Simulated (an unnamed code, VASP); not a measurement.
**Cl (Cl/Au(100)) in two plane-wave programs**

One calculation is typed for both programs; each brings its own data sets. How far apart do they land? The cell is taken from a series of runs on this material, whose earlier steps may have relaxed, scaled, displaced or heated it; both programs get it as it stands.

Method: plane waves, with VASP 6.6.1 beside it; PBE, in the unnamed code.

### Step 1. Set-up

The cell holds 1 atom: 1 Cl. Cell: a = 5.770 Å, b = 5.770 Å, c = 25.756 Å, α = 90.0°, β = 90.0°, γ = 90.0°. Vacuum lies along c.

### Step 2. The unnamed code: single point, PBE

The unnamed code runs on its default PAW (the set named soft_2) files.

With cell and atoms fixed, the geometry can't cause a difference; cores, projectors, grids and the points listed under the comparison can.

File input.yaml:

```yaml
crystal:
  lattice:
    - [5.7699913344, 0.0, 0.0]
    - [0.0, 5.7699913344, 0.0]
    - [0.0, 0.0, 25.7560715256]
  atoms:
    - { symbol: Cl, position: [0.25, 0.25, 0.6694519164], spin: 1.0 }
magnetization:
  spin_polarized: true
kpoints:
  mp_grid: { grid: [5, 5, 1] }
hamiltonian:
  xc: pbe
scf:
  occupations: { method: fermi_dirac, width: 0.1 }
  convergence: { dr2_threshold: 1.0e-08 }
efield:
  axis: 3
  dipole_correction: true
  ramp_position: 0.97
  ramp_width: 0.06
output:
  write_potential: true
  write_density: true
  volumetric_format: npy
```

Command:

```
> dft run input.yaml --threads 4 --pin off --max-ram 12288MiB --backend cpu --events-out ev --progress --plain --runs-dir out
```

Numbers of over 12 decimals in the logs are rounded to 6 here.

What it wrote:

```text
Engine: dft, aarch64-unknown-linux-gnu
Pseudopotentials: kind: paw
Pseudopotential: Cl, paw, valence charge 7, recommended cutoff 420 eV (normal), Cl.paw
Functional definition: PBE
  parameter kappa = 0.804
  parameter beta = 0.066725
  exchange = pbe_x(kappa = kappa, mu = beta*pi^2/3)
  correlation = pbe_c(beta = beta)
Crystal: 1 atoms, lattice volume = 857.492 Å³
Basis set: ecut = 420 eV, 16811 PW (Γ)
Bands: 8, of which v1, the nominal top of the filled ones, is band 4 counted from 1 (3 counted from 0)
Symmetry: 8 space group operations
k-points: 6 of 25
Non-local potential: Cl, projectors of the file, l = 0: 2, l = 1: 2, l = 2: 2
PAW form: soft (Blöchl's): semilocal exchange-correlation on the pseudo side does not see the compensation charge
PAW one-centre angular grid: Cl, 110 points (default); XC on 64 Gauss nodes
Initial density: superposition of atomic densities (neutral atoms: chi_scale 0, normalization atom)
Starting moments: Σ|m| = 1 μB on 1 of 1 site
Initial wavefunctions: pseudopotential atomic-orbital guess
Functional: x = pbe(κ = 0.804, μ = 0.219515), c = pbe(β = 0.066725)
iter 1 solved again at ethr=9.98e-7 eV; its pass at ethr=3.10e-3 eV (dr2=6.98e-5 eV) is discarded
SCF iter   1: F=—  HF=-1078.101640 eV  |F-HF|=—  |Δ(HF+E_count)|=         —  Δρ=2.91e-4 (↑2.39e-4 ↓2.91e-4)  dr2=8.84e-5  dr2_m=5.42e-4  M=1.000 μB ∫|m|=1.000 μB  β_m=1.00  ethr=9.98e-7  p=-0.000 e·Å  D=-5.49e-9 V/Å  ΔV_dip=0.00 eV  dr2_dipole=2.54e-14  V_vac-E_F(+/−)=8.07/8.07 eV  ⟨swp⟩=4.0  Hψ=1085  notcnv=0
efield: sawtooth ramp at fractional position 0.9700 (set: `efield.ramp_position`, or a place that a band, a saddle search or an elastic batch's reference lends), width 0.0600; the density the first Hamiltonian is built on has a dipole p = -0.000 e·Å; the dipole correction subtracts the counter field D = -5.49e-9 V/Å, which shifts the + side's vacuum level by +0.00 eV against the − side's; the planar-averaged density in the ramp window peaks in size at 8.7e-8 e/Å³
preconditioner: auto → Resta (q_TF=auto, 1.224 Å⁻¹)  ε∞=1.1  [insulator: Δε(μ)=6.997 eV  Ē_g=9.068 eV  σ=0.100 eV  W_gap=0.61  n_scr=30 (ndim 8)  ℏωp=2.8 eV  f_vac=0.888  D(μ)=6.64/eV (n_scr^D=20)  ε∞_Penn≈1.1  vacuum switching on, ρ_ref=6.0e-3 e/Å³]
spin=Collinear: Resta preconditioning applied to the charge; magnetization (m = ρ↑ − ρ↓) channel mixes plain (no charge-response kernel on spin).
SCF iter   2: F=—  HF=-1078.102415 eV  |F-HF|=—  |Δ(HF+E_count)|=   7.75e-4  Δρ=5.56e-5 (↑2.69e-5 ↓5.56e-5)  dr2=1.47e-5  dr2_m=1.24e-5  M=1.000 μB ∫|m|=1.000 μB  β_m=1.00  ethr=9.98e-7  p=-0.000 e·Å  D=-3.53e-8 V/Å  ΔV_dip=0.00 eV  dr2_dipole=1.19e-14  V_vac-E_F(+/−)=8.06/8.06 eV  ⟨swp⟩=2.0  Hψ=144  notcnv=0  κ⁻¹=1.0e0(r=1)
SCF iter   3: F=—  HF=-1078.102626 eV  |F-HF|=—  |Δ(HF+E_count)|=   2.12e-4  Δρ=1.21e-5 (↑1.21e-5 ↓1.00e-5)  dr2=2.17e-7  dr2_m=8.75e-7  M=1.000 μB ∫|m|=1.000 μB  β_m=1.00  ethr=2.10e-7  p=-0.000 e·Å  D=-9.29e-10 V/Å  ΔV_dip=0.00 eV  dr2_dipole=1.33e-16  V_vac-E_F(+/−)=8.06/8.06 eV  ⟨swp⟩=2.0  Hψ=144  notcnv=0  κ⁻¹=8.2e-4(r=2)
SCF iter   4: F=—  HF=-1078.102662 eV  |F-HF|=—  |Δ(HF+E_count)|=   3.53e-5  Δρ=6.84e-6 (↑6.84e-6 ↓4.29e-6)  dr2=9.58e-8  dr2_m=2.32e-7  M=1.000 μB ∫|m|=1.000 μB  β_m=1.00  ethr=3.10e-9  p=0.000 e·Å  D=6.91e-9 V/Å  ΔV_dip=-0.00 eV  dr2_dipole=1.62e-17  V_vac-E_F(+/−)=8.06/8.06 eV  ⟨swp⟩=3.0  Hψ=180  notcnv=0  κ⁻¹=1.3e-4(r=3)
SCF iter   5: F=—  HF=-1078.102675 eV  |F-HF|=—  |Δ(HF+E_count)|=   1.37e-5  Δρ=4.46e-6 (↑4.46e-6 ↓2.89e-6)  dr2=1.92e-8  dr2_m=1.04e-7  M=1.000 μB ∫|m|=1.000 μB  β_m=1.20  ethr=1.37e-9  p=0.000 e·Å  D=6.28e-9 V/Å  ΔV_dip=-0.00 eV  dr2_dipole=6.92e-18  V_vac-E_F(+/−)=8.05/8.05 eV  ⟨swp⟩=3.0  Hψ=180  notcnv=0
Mixer restart at iter 5: flushing history
spin-set hold released at iteration 5 (site moments contracting): the magnetisation degrees of freedom join the quasi-Newton model from the next iteration; the mixer history was flushed
SCF iter   6: F=—  HF=-1078.102680 eV  |F-HF|=—  |Δ(HF+E_count)|=   4.93e-6  Δρ=2.66e-6 (↑2.66e-6 ↓1.18e-6)  dr2=1.07e-8  dr2_m=2.77e-8  M=1.000 μB ∫|m|=1.000 μB  β_m=1.20  ethr=1.43e-10  p=0.000 e·Å  D=5.80e-9 V/Å  ΔV_dip=-0.00 eV  dr2_dipole=2.36e-17  V_vac-E_F(+/−)=8.05/8.05 eV  ⟨swp⟩=7.1  Hψ=543  notcnv=0  κ⁻¹=1.0e0(r=1)
density mixer auto → broyden: gapped, with many states about μ (density of states about μ 2.01 of a free-electron gas's, 30 screened modes)
SCF iter   7: F=—  HF=-1078.102680 eV  |F-HF|=—  |Δ(HF+E_count)|=   4.01e-7  Δρ=1.61e-6 (↑1.61e-6 ↓1.02e-6)  dr2=1.23e-8  dr2_m=7.86e-9  M=1.000 μB ∫|m|=1.000 μB  β_m=1.20  ethr=1.43e-10  p=0.000 e·Å  D=7.62e-9 V/Å  ΔV_dip=-0.00 eV  dr2_dipole=3.39e-17  V_vac-E_F(+/−)=8.05/8.05 eV  ⟨swp⟩=5.6  Hψ=477  notcnv=0  κ⁻¹=6.5e-2(r=2)
SCF iter   8: F=—  HF=-1078.102680 eV  |F-HF|=—  |Δ(HF+E_count)|=   1.49e-7  Δρ=1.79e-6 (↑1.79e-6 ↓9.85e-7)  dr2=1.12e-8  dr2_m=1.01e-8  M=1.000 μB ∫|m|=1.000 μB  β_m=1.20  ethr=1.53e-10  p=0.000 e·Å  D=7.82e-9 V/Å  ΔV_dip=-0.00 eV  dr2_dipole=8.88e-17  V_vac-E_F(+/−)=8.05/8.05 eV  ⟨swp⟩=2.0  Hψ=144  notcnv=0  κ⁻¹=6.6e-4(r=3)
SCF iter   9: F=—  HF=-1078.102680 eV  |F-HF|=—  |Δ(HF+E_count)|=   9.89e-8  Δρ=1.79e-6 (↑1.79e-6 ↓9.19e-7)  dr2=9.88e-9  dr2_m=1.04e-8  M=1.000 μB ∫|m|=1.000 μB  β_m=1.20  ethr=1.43e-10  p=0.000 e·Å  D=8.61e-9 V/Å  ΔV_dip=-0.00 eV  dr2_dipole=1.03e-16  V_vac-E_F(+/−)=8.05/8.05 eV  ⟨swp⟩=1.0  Hψ=288  notcnv=0  κ⁻¹=6.5e-4(r=4)
SCF iter  10: F=—  HF=-1078.102679 eV  |F-HF|=—  |Δ(HF+E_count)|=   9.77e-7  Δρ=1.11e-6 (↑7.88e-7 ↓1.11e-6)  dr2=6.47e-9  dr2_m=4.63e-9  M=1.000 μB ∫|m|=1.000 μB  β_m=1.20  ethr=1.41e-10  p=0.000 e·Å  D=1.62e-8 V/Å  ΔV_dip=-0.00 eV  dr2_dipole=2.95e-15  V_vac-E_F(+/−)=8.05/8.05 eV  ⟨swp⟩=5.5  Hψ=478  notcnv=0  κ⁻¹=2.4e-4(r=5)
SCF iter  11: F=—  HF=-1078.102679 eV  |F-HF|=—  |Δ(HF+E_count)|=   1.46e-7  Δρ=1.16e-6 (↑1.83e-7 ↓1.16e-6)  dr2=7.43e-9  dr2_m=2.58e-9  M=1.000 μB ∫|m|=1.000 μB  β_m=1.20  ethr=9.24e-11  p=0.000 e·Å  D=8.49e-9 V/Å  ΔV_dip=-0.00 eV  dr2_dipole=5.95e-16  V_vac-E_F(+/−)=8.05/8.05 eV  ⟨swp⟩=5.1  Hψ=470  notcnv=0  κ⁻¹=1.8e-4(r=6)
SCF iter  12: F=—  HF=-1078.102679 eV  |F-HF|=—  |Δ(HF+E_count)|=   3.49e-8  Δρ=2.31e-7 (↑2.31e-7 ↓1.92e-7)  dr2=3.16e-11  dr2_m=3.48e-10  M=1.000 μB ∫|m|=1.000 μB  β_m=1.20  ethr=9.24e-11  p=-0.000 e·Å  D=-1.59e-9 V/Å  ΔV_dip=0.00 eV  dr2_dipole=8.45e-16  V_vac-E_F(+/−)=8.05/8.05 eV  ⟨swp⟩=4.1  Hψ=425  notcnv=0  κ⁻¹=2.9e-5(r=7)
SCF iter  13: F=—  HF=-1078.102679 eV  |F-HF|=—  |Δ(HF+E_count)|=  1.79e-10  Δρ=2.13e-7 (↑2.13e-7 ↓1.77e-7)  dr2=8.42e-12  dr2_m=2.98e-10  M=1.000 μB ∫|m|=1.000 μB  β_m=1.20  ethr=1.00e-12  p=-0.000 e·Å  D=-8.21e-10 V/Å  ΔV_dip=0.00 eV  dr2_dipole=7.66e-16  V_vac-E_F(+/−)=8.05/8.05 eV  ⟨swp⟩=3.9  Hψ=408  notcnv=0  κ⁻¹=3.3e-6(r=8)
SCF iter  14: F=—  HF=-1078.102679 eV  |F-HF|=—  |Δ(HF+E_count)|=   2.14e-8  Δρ=8.74e-8 (↑8.74e-8 ↓5.79e-8)  dr2=6.86e-11  dr2_m=2.83e-11  M=1.000 μB ∫|m|=1.000 μB  β_m=1.20  ethr=1.00e-12  p=0.000 e·Å  D=5.29e-9 V/Å  ΔV_dip=-0.00 eV  dr2_dipole=2.61e-17  V_vac-E_F(+/−)=8.05/8.05 eV  ⟨swp⟩=5.6  Hψ=478  notcnv=0  κ⁻¹=2.7e-5(r=8)
SCF iter  15: F=—  HF=-1078.102679 eV  |F-HF|=—  |Δ(HF+E_count)|=   5.21e-9  Δρ=7.53e-8 (↑7.53e-8 ↓6.76e-8)  dr2=1.38e-12  dr2_m=3.98e-11  M=1.000 μB ∫|m|=1.000 μB  β_m=1.20  ethr=1.00e-12  p=0.000 e·Å  D=6.86e-9 V/Å  ΔV_dip=-0.00 eV  dr2_dipole=1.64e-17  V_vac-E_F(+/−)=8.05/8.05 eV  ⟨swp⟩=4.9  Hψ=443  notcnv=0  κ⁻¹=1.4e-5(r=8)
SCF iter  16: F=-1078.102679 eV  HF=-1078.102679 eV  |F-HF|=1.55e-11  |Δ(HF+E_count)|=   4.74e-9  Δρ=6.55e-9 (↑5.05e-9 ↓6.55e-9)  dr2=1.34e-13  dr2_m=2.12e-13  M=1.000 μB ∫|m|=1.000 μB  ethr=1.00e-12  p=0.000 e·Å  D=6.72e-9 V/Å  ΔV_dip=-0.00 eV  dr2_dipole=3.87e-17  V_vac-E_F(+/−)=8.05/8.05 eV  ⟨swp⟩=4.9  Hψ=429  notcnv=0
SCF 1 converged in 16 iterations: F = -1078.102679 eV  dr2 = 1.34e-13
  greatest PAW one-centre occupation: 0.923 electrons in one spin orbital (limit 2), on the Cl atom at site 0 (counted from 0), in its partial waves of l = 0
WARN: The output density's exchange-correlation potential varies sharply where the density is thin. Do not read a vacuum level from v_tot or v_xc, or from such a field of the output density. On a cell that repeats whose density bears no net charge and no dipole along the vacuum's axis use v_es (v_loc + v_h of the components); under efield.dipole_correction with no amplitude use v_es + v_field, which holds any externa [...]
this state was not tested for a lower state beside it, because the mixer in use, unlike msr1, does not test its closes by its own steps (another_mixer; see scf.mixing.algorithm and scf.lower_state_search)
SCF converged after 16 iterations
Magnetization: 0.9995 μB (3.9998 up, 3.0002 down)
Absolute magnetization: 0.9996 μB (∫|ρ↑−ρ↓|, with the PAW one-centre terms)
Spin contamination: 0.0008 ħ² per cell (⟨S²⟩ above its minimum at these occupations)
Per-site moments (μB) at R_I (Å): [(0.997453, 2.38012142544)]
Free energy (F): -1078.102679 eV
Harris-Foulkes:  -1078.102679 eV  (|F-HF|=1.55e-11)
Internal energy: -1077.912148 eV  (E = F + TS)
E sigma→0 (E₀):  -1078.007413 eV
Entropy (-TS):   -0.190531 eV (-190.531 meV/atom)
Fermi energy:    -7.797858 eV
Dipole field:    D = 0.000000 V/Å  (p = 0.000000 e·Å, saw-weighted, corrected)
Work function:   Φ+ = 8.0542 eV   Φ− = 8.0542 eV
Levels:          The Fermi level and band energies are counted from a zero that moves with the ramp; work functions are not
--- Per-component energies (eV) ---
  E_band       = -82.763299
  E_kinetic    = 157.867072
  E_local      = -942.480728  (includes V_loc(G=0)·N_el)
  E_nonlocal   = 28.693949
  E_hartree    = 393.889061
  E_xc         = -104.320792
  E_vxc        = -118.157122  (∫ρ·V_xc dr)
  E_paw        = -658.898048  (= ΣΔE_a)
  E_vpaw       = 3.535307  (= ΣTr[D̂ρ^β])
  E_aug_tail   = 0.000092  (compensation charges beyond the density's cutoff)
  E_efield     = 0.000000  (sawtooth field / dipole correction)
  E_vefield    = -0.000000  (∫n·V_field dr)
  E_ewald      = 47.337245
  E_smearing   = -0.190531  (= −TS)
  E_closure    = 0.000000  (closes the sum)
  Σ components = -1078.102679   (vs F -1078.102679, Δ=0.00e0)
--- Band table (eV; the first three rows and the last of 12) ---
  k-point 0 ↑: bands = ["-20.8819", "-8.7479", "-8.7259", "-8.7259", "-0.8590", "0.1857", "0.3112", "0.8267"]
  k-point 1 ↑: bands = ["-20.8816", "-8.7464", "-8.7396", "-8.7248", "-0.6491", "0.3537", "0.4929", "0.9974"]
  k-point 2 ↑: bands = ["-20.8811", "-8.7615", "-8.7441", "-8.7229", "-0.0624", "0.8538", "0.8979", "1.0369"]
  k-point 5 ↓: bands = ["-19.9143", "-7.8849", "-7.8845", "-7.8628", "0.8281", "1.5555", "1.5788", "1.7496"]
```

Elapsed: 6.7 s, on 4 threads of Arm Neoverse V1, shared host; peak memory 0.86 GiB.

The column dr2 measures how far the density is from self-consistency, as an energy; F and HF (Harris–Foulkes) agree once it is small.

### Step 3. VASP: single point, PBE

The same cell, functional, mesh and smearing now go to VASP, with its own data sets.

Lines of VASP's logs that name or quote its potential files are left out.

File INCAR:

```
SYSTEM = Cl
PREC = Accurate
ENCUT = 400
EDIFF = 1E-06
NELM = 200
ISMEAR = -1
SIGMA = 0.1
LREAL = .FALSE.
ALGO = Normal
GGA = PE
NBANDS = 11
ISPIN = 2
MAGMOM = 1
LORBIT = 11
LWAVE = .FALSE.
LCHARG = .FALSE.
ISIF = 2
LDIPOL = .TRUE.
IDIPOL = 3
DIPOL = 0.5 0.5 0.669
LVHAR = .TRUE.
LASPH = .TRUE.
GGA_COMPAT = .FALSE.
NELMDL = -8
```

File POSCAR:

```
Cl
1.0
    5.7699913344      0.0000000000      0.0000000000
    0.0000000000      5.7699913344      0.0000000000
    0.0000000000      0.0000000000     25.7560715256
Cl
1
Direct
    0.2500000000      0.2500000000      0.6694519164
```

File KPOINTS:

```
Automatic mesh
0
Gamma
5 5 1
0 0 0
```

The projector-augmented-wave data sets are Cl (PBE family, release 64).

Command:

```
> mpirun -np 1 vasp_std
```

What it wrote:

```text
[banner, memory and clock lines left out]
running    1 mpi-ranks, on    1 nodes
 distrk:  each k-point on    1 cores,    1 groups
 distr:  one band on    1 cores,    1 groups

 POSCAR found type information on POSCAR Cl
 POSCAR found :  1 types and       1 ions
 LDA part: xc-table for (Slater+PW92), standard interpolation
 POSCAR, INCAR and KPOINTS ok, starting setup
 FFT: planning ... GRIDC
 FFT: planning ... GRID_SOFT
 FFT: planning ... GRID
 WAVECAR not read
 entering main loop
       N       E                     dE             d eps       ncg     rms          rms(c)
DAV:   1     0.441643989340E+02    0.44164E+02   -0.13857E+03   320   0.266E+02
DAV:   2     0.374485030199E+01   -0.40420E+02   -0.39631E+02   474   0.569E+01
DAV:   3    -0.331815847826E+00   -0.40767E+01   -0.37002E+01   306   0.254E+01
DAV:   4    -0.428437574534E+00   -0.96622E-01   -0.94050E-01   323   0.453E+00
DAV:   5    -0.430043626991E+00   -0.16061E-02   -0.16056E-02   336   0.608E-01
DAV:   6    -0.430081119213E+00   -0.37492E-04   -0.37491E-04   361   0.887E-02
DAV:   7    -0.430081874532E+00   -0.75532E-06   -0.75504E-06   376   0.922E-03
DAV:   8    -0.430081874671E+00   -0.13910E-09   -0.80084E-09   221   0.423E-04    0.402E-01
DAV:   9    -0.432064656103E+00   -0.19828E-02   -0.13044E-02   264   0.852E-01    0.287E-01
DAV:  10    -0.432178988139E+00   -0.11433E-03   -0.38232E-04   273   0.185E-01    0.874E-02
DAV:  11    -0.432294876753E+00   -0.11589E-03   -0.29097E-05   270   0.392E-02    0.443E-02
DAV:  12    -0.432359291076E+00   -0.64414E-04   -0.13451E-05   270   0.338E-02    0.231E-02
DAV:  13    -0.432366657155E+00   -0.73661E-05   -0.16011E-06   273   0.969E-03    0.556E-03
DAV:  14    -0.432365496790E+00    0.11604E-05   -0.14813E-06   273   0.699E-03    0.199E-03
DAV:  15    -0.432368514238E+00   -0.30174E-05   -0.20735E-07   273   0.323E-03    0.201E-03
DAV:  16    -0.432368631377E+00   -0.11714E-06   -0.78717E-08   312   0.164E-03
   1 F= -.43236863E+00 E0= -.33710835E+00  d E =-.190521E+00  mag=     0.9997
```

From OUTCAR (step 3):

```text
ion  position               nearest neighbor table
   1  0.250  0.250  0.669-

  LATTYP: Found a simple tetragonal cell.
 ALAT       =     5.7699913344
 C/A-ratio  =     4.4637972629

 Subroutine GETGRP returns: Found 16 space group operations
 (whereof  2 operations were pure point group operations)

The static configuration has the point symmetry C_1h.
 The point group associated with its full space group is D_4h.

 Found      6 irreducible k-points:

   k-points           NKPTS =      6   k-points in BZ     NKDIM =      6   number of bands    NBANDS=     11

   dimension x,y,z NGX =    40 NGY =   40 NGZ =  168
   dimension x,y,z NGXF=    80 NGYF=   80 NGZF=  336

   ENCUT  =  400.0 eV  29.40 Ry    5.42 a.u.   9.41  9.41 42.00*2*pi/ulx,y,z

   NELECT =       7.0000    total number of electrons

 k-points in reciprocal lattice and weights: Automatic mesh
   0.00000000  0.00000000  0.00000000       0.040
   0.20000000  0.00000000  0.00000000       0.160
   0.40000000  0.00000000  0.00000000       0.160
   0.20000000  0.20000000  0.00000000       0.160
   0.40000000  0.20000000  0.00000000       0.320
   0.40000000  0.40000000  0.00000000       0.160

 dipolmoment           0.000000      0.000000     -0.000000 electrons x Angstroem

 average (electrostatic) potential at core
       1-101.7443

 E-fermi :  -7.8295

 spin component 1
 k-point     1 :       0.0000    0.0000    0.0000
  band No.  band energies     occupation
      1     -20.9163      1.00000
      2      -8.7860      0.99993
      3      -8.7615      0.99991
      4      -8.7615      0.99991
      5      -0.8993      0.00000
      6       0.1129      0.00000
      7       0.3154      0.00000
      8       0.8181      0.00000
      9       0.8284      0.00000
    ...

 k-point     2 :       0.2000    0.0000    0.0000
  band No.  band energies     occupation
      1     -20.9160      1.00000
      2      -8.7846      0.99993
      3      -8.7751      0.99992
      4      -8.7603      0.99991
      5      -0.6896      0.00000
      6       0.2817      0.00000
      7       0.4977      0.00000
      8       0.9883      0.00000
      9       1.0132      0.00000
    ...

 k-point     3 :       0.4000    0.0000    0.0000
  band No.  band energies     occupation
      1     -20.9155      1.00000
      2      -8.7970      0.99994
      3      -8.7823      0.99993
      4      -8.7584      0.99991
      5      -0.1031      0.00000
      6       0.7847      0.00000
      7       0.8573      0.00000
      8       1.0429      0.00000
      9       1.4888      0.00000
    ...

 k-point     4 :       0.2000    0.2000    0.0000
  band No.  band energies     occupation
      1     -20.9157      1.00000
      2      -8.7832      0.99993
      3      -8.7742      0.99992
      4      -8.7734      0.99992
      5      -0.4821      0.00000
      6       0.4502      0.00000
      7       0.6799      0.00000
      8       1.1586      0.00000
      9       1.1965      0.00000
    ...

 k-point     5 :       0.4000    0.2000    0.0000
  band No.  band energies     occupation
      1     -20.9152      1.00000
      2      -8.7954      0.99994
      3      -8.7809      0.99993
      4      -8.7716      0.99992
      5       0.1020      0.00000
      6       0.9515      0.00000
      7       1.0213      0.00000
      8       1.2246      0.00000
      9       1.6616      0.00000
    ...

 k-point     6 :       0.4000    0.4000    0.0000
  band No.  band energies     occupation
      1     -20.9147      1.00000
      2      -8.7929      0.99993
      3      -8.7926      0.99993
      4      -8.7787      0.99992
      5       0.6662      0.00000
      6       1.4265      0.00000
      7       1.4419      0.00000
      8       1.5747      0.00000
      9       1.7765      0.00000
    ...

  Total       -0.0252843     -0.0252843     -0.0140682      0.0000000      0.0000000     -0.0000000
  in kB       -0.0472424     -0.0472424     -0.0262856      0.0000000      0.0000000     -0.0000000
  external PRESSURE =      -0.0402568 kB  Pullay stress =       0.0000000 kB

  energy-cutoff  :      400.00
  volume of cell :      857.49
      direct lattice vectors                 reciprocal lattice vectors
     5.769991334  0.000000000  0.000000000     0.173310486  0.000000000  0.000000000
     0.000000000  5.769991334  0.000000000     0.000000000  0.173310486  0.000000000
     0.000000000  0.000000000 25.756071526     0.000000000  0.000000000  0.038825797

 POSITION                                       TOTAL-FORCE (eV/Angst)
 -----------------------------------------------------------------------------------
      1.44250      1.44250     17.24245         0.000000      0.000000      0.000000
 -----------------------------------------------------------------------------------
    total drift:                                0.000000      0.000000      0.000010

  FREE ENERGIE OF THE ION-ELECTRON SYSTEM (eV)
  ---------------------------------------------------
  free  energy   TOTEN  =        -0.4323686314 eV

  energy  without entropy=       -0.2418480603  energy(sigma->0) =       -0.33710835

 vacuum level on the upper side and lower side of the slab         0.221         0.221

 total charge
# of ion       s       p       d       tot
------------------------------------------
    1        1.624   3.279   0.000   4.903

 magnetization (x)
# of ion       s       p       d       tot
------------------------------------------
    1        0.013   0.691   0.000   0.704

[... 6 further parts left out ...]
```

### Step 4. Side by side

Known differences besides the potentials themselves: VASP starts from the moments at which the unnamed code ended; the cutoff is 420 eV in the unnamed code and 400 eV in VASP; site moments are counted in spheres of each program's own size. Total energies have different zeros and are not compared.

Compared:

```csv
quantity,unnamed code,VASP,difference
total moment (μB),1.00,1.00,0.00
moment on Cl1 (μB),1.00,0.70,+0.29
"work function, lower of the two faces (eV)",8.05,8.05,0.00
"work function, higher of the two faces (eV)",8.05,8.05,0.00
```

Where the cell holds vacuum, a pressure given here is an average over it and none of the material.

### Step 5. Outcome

| Property | Result |
| --- | --- |
| difference in work function, lower of the two faces (single point, PBE) | 0.0037 eV |

The difference in work function, lower of the two faces is 0.0037 eV (single point, PBE). How closely two codes agree says nothing of how well the functional describes the real material.

[Lines on the potential files, build, host, timing and source positions are cut from VASP's logs without a mark.]

[Logs are printed without paths, hosts, clocks, repeated set-up lines and the standing remarks that a program may print on its own settings, such as how far it seeks lower states.]

[Hosts, paths, dates, database ids (printed as entryN), source tags and the programs' standing remarks are cut or masked in the printed files.]

[VASP runs that did not converge can be left out without a line of their own.]
